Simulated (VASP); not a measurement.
Calculation: PBE GGA, VASP's PBE PAW potentials (set 64) (plane waves; VASP).

Input for VASP

File KPOINTS:
```
Automatic
0
G
  1 1 1
0 0 0
```

File POSCAR:
```
BiGa32As31
1.0
 11.5222104212   0.0000000000   0.0000000000
  0.0000000000  11.5222104212   0.0000000000
  0.0000000000   0.0000000000  11.5222104212
Ga As Bi
32 31 1
Direct
  0.5000000000   0.0000000000   0.0000000000
  0.7500000000   0.2500000000   0.0000000000
  0.7500000000   0.0000000000   0.2500000000
  0.0000000000   0.0000000000   0.0000000000
  0.2500000000   0.2500000000   0.0000000000
  0.5000000000   0.5000000000   0.0000000000
  0.7500000000   0.7500000000   0.0000000000
  0.2500000000   0.0000000000   0.2500000000
  0.4978500000   0.2461890000   0.2537800000
  0.7490360000   0.4989270000   0.2513410000
  0.5000000000   0.0000000000   0.5000000000
  0.7523860000   0.2483360000   0.5042320000
  0.7500000000   0.0000000000   0.7500000000
  0.0000000000   0.5000000000   0.0000000000
  0.2500000000   0.7500000000   0.0000000000
  0.0000000000   0.2500000000   0.2500000000
  0.2500000000   0.5000000000   0.2500000000
  0.5000000000   0.7500000000   0.2500000000
  0.0000000000   0.0000000000   0.5000000000
  0.2500000000   0.2500000000   0.5000000000
  0.4995300000   0.4975620000   0.5034130000
  0.7500000000   0.7500000000   0.5000000000
  0.2500000000   0.0000000000   0.7500000000
  0.5000000000   0.2500000000   0.7500000000
  0.7500000000   0.5000000000   0.7500000000
  0.0000000000   0.7500000000   0.2500000000
  0.0000000000   0.5000000000   0.5000000000
  0.2500000000   0.7500000000   0.5000000000
  0.0000000000   0.2500000000   0.7500000000
  0.2500000000   0.5000000000   0.7500000000
  0.5000000000   0.7500000000   0.7500000000
  0.0000000000   0.7500000000   0.7500000000
  0.6250000000   0.1250000000   0.1250000000
  0.8750000000   0.3750000000   0.1250000000
  0.8750000000   0.1250000000   0.3750000000
  0.1250000000   0.1250000000   0.1250000000
  0.3750000000   0.3750000000   0.1250000000
  0.6250000000   0.6250000000   0.1250000000
  0.8750000000   0.8750000000   0.1250000000
  0.3750000000   0.1250000000   0.3750000000
  0.8750000000   0.6250000000   0.3750000000
  0.6250000000   0.1250000000   0.6250000000
  0.8750000000   0.3750000000   0.6250000000
  0.8750000000   0.1250000000   0.8750000000
  0.1250000000   0.6250000000   0.1250000000
  0.3750000000   0.8750000000   0.1250000000
  0.1250000000   0.3750000000   0.3750000000
  0.3750000000   0.6250000000   0.3750000000
  0.6250000000   0.8750000000   0.3750000000
  0.1250000000   0.1250000000   0.6250000000
  0.3750000000   0.3750000000   0.6250000000
  0.6250000000   0.6250000000   0.6250000000
  0.8750000000   0.8750000000   0.6250000000
  0.3750000000   0.1250000000   0.8750000000
  0.6250000000   0.3750000000   0.8750000000
  0.8750000000   0.6250000000   0.8750000000
  0.1250000000   0.8750000000   0.3750000000
  0.1250000000   0.6250000000   0.6250000000
  0.3750000000   0.8750000000   0.6250000000
  0.1250000000   0.3750000000   0.8750000000
  0.3750000000   0.6250000000   0.8750000000
  0.6250000000   0.8750000000   0.8750000000
  0.1250000000   0.8750000000   0.8750000000
  0.6254130000   0.3791350000   0.3785160000
```

INCAR:
```
! general
SYSTEM =BiGa32As31
PREC   =Normal
ENCUT  =400   ! plane-wave cut-off (eV)
LREAL  =Auto   ! projection in real space or not
LASPH  =T   ! aspherical one-centre terms
ISYM   =0
NELECT =258.0

! electronic loop
EDIFF  =1E-5
NELM   =100   ! most electronic steps
NELMIN =4
ALGO   =Fast   ! Davidson, then RMM-DIIS
LMAXMIX=4

! smearing
ISMEAR =0   ! Gaussian
SIGMA  =0.05

! functional
GGA    =PE   ! PBE

! ions
IBRION =2   ! conjugate gradients
NSW    =60   ! most ionic steps
ISIF   =2
EDIFFG =-0.03   ! ionic stop

! output
LWAVE  =F
LCHARG =F
```

POTCAR, in this order: Ga As Bi (PBE.64 set). Program: vasp_gam.

The cell is charged, with a uniform compensating background. The supercell is sampled at Γ alone, which is coarse: total energies, pressure and levels can be off, energies of defects by several tenths of an eV.

Q: What does the run give for the energy per atom (σ→0)?

A: 
```json
{
  "energy per atom (σ→0)": "-3.933 eV/atom"
}
```

File OSZICAR:
```
...
RMM:   4    -0.251739301617E+03   -0.28377E-06   -0.27012E-06   128   0.302E-03
  11 F= -.25173930E+03 E0= -.25173930E+03  d E =-.464049E-02
       N       E                     dE             d eps       ncg     rms          rms(c)
DAV:   1    -0.251740169923E+03   -0.86859E-03   -0.44696E-02   344   0.397E-01    0.792E-02
RMM:   2    -0.251740391214E+03   -0.22129E-03   -0.30621E-03   324   0.101E-01    0.274E-02
RMM:   3    -0.251740437878E+03   -0.46665E-04   -0.53546E-04   344   0.412E-02    0.168E-02
RMM:   4    -0.251740437415E+03    0.46271E-06   -0.58066E-05   263   0.153E-02
  12 F= -.25174044E+03 E0= -.25174044E+03  d E =-.113580E-02
```

The cell is a supercell with a defect, built from GaAs (zinc blende): Bi_As, charge -2. Bi has as many valence electrons as As, so the two added electrons fill the bottom of the conduction band rather than a deep level of the defect. The run is not spin-polarised, so no state with unpaired spins was tried.
